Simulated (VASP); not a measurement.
These are PBE GGA, VASP's PBE PAW potentials (set 64) (plane waves; VASP 6.6.1) values and carry that method's errors.

Input for VASP

INCAR:
```
# general
SYSTEM=MgS
PREC  =Accurate
ENCUT =300
LREAL =F
LASPH =T   # aspherical one-centre terms

# electronic loop
EDIFF =1E-6
NELM  =100   # most electronic steps
ALGO  =Normal   # blocked Davidson

# smearing
ISMEAR=0
SIGMA =0.01   # width (eV)

# functional
GGA   =PE   # PBE

# ions
ISIF  =2   # forces and stress, cell fixed

# output
LWAVE =F
LCHARG=F
```

File KPOINTS:
```
Automatic mesh
0
Gamma
9 9 9
0.5 0.5 0.5
```

POSCAR:
```
MgS
2.60440
  0.0000000000   1.0000000000   1.0000000000
  1.0000000000   0.0000000000   1.0000000000
  1.0000000000   1.0000000000   0.0000000000
Mg S
1 1
Cart
  0.0000000000   0.0000000000   0.0000000000
  1.0000000000   1.0000000000   1.0000000000
```

POTCAR, in this order: Mg S (PBE.64 set). Program: vasp_std.

What VASP printed:

### OUTCAR
```
 ion  position               nearest neighbor table
   1  0.000  0.000  0.000-   2 2.60   2 2.60   2 2.60   2 2.60   2 2.60   2 2.60
   2  0.500  0.500  0.500-   1 2.60   1 2.60   1 2.60   1 2.60   1 2.60   1 2.60
  LATTYP: Found a face centered cubic cell.
 ALAT       =     5.2088000000
 Subroutine PRICEL returns:
 Original cell was already a primitive cell.
 Subroutine GETGRP returns: Found 48 space group operations
The static configuration has the point symmetry O_h .
The dynamic configuration has the point symmetry O_h .
 Subroutine INISYM returns: Found 48 space group operations
 Subroutine IBZKPT returns following result:
 Found     85 irreducible k-points:

 Following reciprocal coordinates:
            Coordinates               Weight
  0.055556  0.055556  0.055556      8.000000
  0.166667  0.055556  0.055556     24.000000
  0.277778  0.055556  0.055556     24.000000
  0.388889  0.055556  0.055556     24.000000
  0.500000  0.055556  0.055556     24.000000
 -0.388889  0.055556  0.055556     24.000000
 -0.277778  0.055556  0.055556     24.000000
 -0.166667  0.055556  0.055556     24.000000
 -0.055556  0.055556  0.055556     24.000000
  0.166667  0.166667  0.055556     24.000000
  0.277778  0.166667  0.055556     48.000000
  0.388889  0.166667  0.055556     48.000000
  0.500000  0.166667  0.055556     48.000000
 -0.388889  0.166667  0.055556     48.000000
 -0.277778  0.166667  0.055556     48.000000
 -0.166667  0.166667  0.055556     48.000000
 -0.055556  0.166667  0.055556     48.000000
  0.277778  0.277778  0.055556     24.000000
  0.388889  0.277778  0.055556     48.000000
  0.500000  0.277778  0.055556     48.000000
 -0.388889  0.277778  0.055556     48.000000
 -0.277778  0.277778  0.055556     48.000000
 -0.166667  0.277778  0.055556     48.000000
 -0.055556  0.277778  0.055556     48.000000
...
```

### OSZICAR
```
       N       E                     dE             d eps       ncg     rms          rms(c)
DAV:   1     0.124591447691E+02    0.12459E+02   -0.28350E+03  1496   0.509E+02
DAV:   2    -0.840938713768E+01   -0.20869E+02   -0.19773E+02  1936   0.878E+01
DAV:   3    -0.890404759115E+01   -0.49466E+00   -0.49466E+00  1704   0.177E+01
DAV:   4    -0.890563702895E+01   -0.15894E-02   -0.15894E-02  2160   0.108E+00
DAV:   5    -0.890563796455E+01   -0.93560E-06   -0.93560E-06  1736   0.222E-02    0.445E+00
DAV:   6    -0.854085672461E+01    0.36478E+00   -0.94350E-01  1456   0.480E+00    0.350E+00
DAV:   7    -0.850048063581E+01    0.40376E-01   -0.23744E-01  1824   0.259E+00    0.231E+00
DAV:   8    -0.850058525645E+01   -0.10462E-03   -0.13194E-02  1608   0.955E-01    0.878E-01
DAV:   9    -0.850041611019E+01    0.16915E-03   -0.52315E-04  1696   0.182E-01    0.270E-01
DAV:  10    -0.850045508171E+01   -0.38972E-04   -0.13899E-04  1968   0.772E-02    0.130E-02
DAV:  11    -0.850045282317E+01    0.22585E-05   -0.19103E-05  1616   0.225E-02    0.107E-02
DAV:  12    -0.850045278888E+01    0.34284E-07   -0.36897E-07   808   0.526E-03
   1 F= -.85004528E+01 E0= -.85004528E+01  d E =-.115593E-27
```

File OUTCAR:
```
------------------------ aborting loop because EDIFF is reached ----------------------------------------
  FORCE on cell =-STRESS in cart. coord.  units (eV):
  Direction    XX          YY          ZZ          XY          YZ          ZX
  --------------------------------------------------------------------------------------
  Total        0.1042866      0.1042866      0.1042866      0.0000000      0.0000000      0.0000000
  in kB        4.7291803      4.7291803      4.7291803      0.0000000      0.0000000      0.0000000
  external PRESSURE =       4.7291803 kB  Pullay stress =       0.0000000 kB
  volume of cell :       35.33
      direct lattice vectors                 reciprocal lattice vectors
     0.000000000  2.604400000  2.604400000    -0.191982798  0.191982798  0.191982798
     2.604400000  0.000000000  2.604400000     0.191982798 -0.191982798  0.191982798
     2.604400000  2.604400000  0.000000000     0.191982798  0.191982798 -0.191982798
 POSITION                                       TOTAL-FORCE (eV/Angst)
 -----------------------------------------------------------------------------------
      0.00000      0.00000      0.00000         0.000000     -0.000000     -0.000000
      2.60440      2.60440      2.60440        -0.000000      0.000000      0.000000
 -----------------------------------------------------------------------------------
    total drift:                               -0.000000     -0.000000      0.000000
  FREE ENERGIE OF THE ION-ELECTRON SYSTEM (eV)
  ---------------------------------------------------
  free  energy   TOTEN  =        -8.5004527889 eV

  energy  without entropy=       -8.5004527889  energy(sigma->0) =       -8.50045279
```
(Selected blocks of OUTCAR.)

File OUTCAR:
```
 val. band max:        3.6770202109   @ k =   0.0556   0.0556   0.0556

 cond. band min:       6.6118492225   @ k =   0.5000   0.5000   0.0556


 Fermi energy:         3.7504671729

 k-point     1 :       0.0556    0.0556    0.0556
  band No.  band energies     occupation
      1      -8.9216      2.00000
      2       3.4462      2.00000
      3       3.6770      2.00000
      4       3.6770      2.00000
      5       7.5973      0.00000
      6      11.5611      0.00000
      7      11.7312      0.00000
      8      11.7312      0.00000

 k-point     2 :       0.1667    0.0556    0.0556
  band No.  band energies     occupation
      1      -8.7649      2.00000
      2       2.5182      2.00000
      3       3.4164      2.00000
      4       3.6442      2.00000
      5       8.3671      0.00000
      6      11.1846      0.00000
      7      11.9467      0.00000
      8      12.0464      0.00000

 k-point     3 :       0.2778    0.0556    0.0556
  band No.  band energies     occupation
      1      -8.4087      2.00000
      2       1.0205      2.00000
      3       3.1619      2.00000
      4       3.4724      2.00000
      5       8.8265      0.00000
      6      11.5210      0.00000
      7      11.5353      0.00000
      8      11.7309      0.00000

 k-point     4 :       0.3889    0.0556    0.0556
  band No.  band energies     occupation
      1      -7.9666      2.00000
      2      -0.2986      2.00000
      3       2.9856      2.00000
      4       3.2623      2.00000
      5       8.6114      0.00000
      6      10.8736      0.00000
      7      10.9351      0.00000
      8      13.0990      0.00000

 k-point     5 :       0.5000    0.0556    0.0556
  band No.  band energies     occupation
      1      -7.6636      2.00000
      2      -1.0257      2.00000
      3       2.9371      2.00000
      4       3.1079      2.00000
      5       8.4352      0.00000
      6      10.4686      0.00000
      7      10.6977      0.00000
...
```

The structure comes from a computed database's MgS entry; how it stands against other phases isn't given here. The cell was not relaxed at this level. The run is one of a series of settings (KPOINTS 9×9×9 Γ-centred mesh shifted by (0.5, 0.5, 0.5) against the base run), some of them coarse on purpose. The shifted mesh misses Γ and X, where rocksalt MgS has its band edges, so the printed band maximum and minimum are only those of the mesh points and overstate the gap. The pressure at this 300 eV cutoff can also hold Pulay stress: the zero printed for it is a setting, not a computed value.
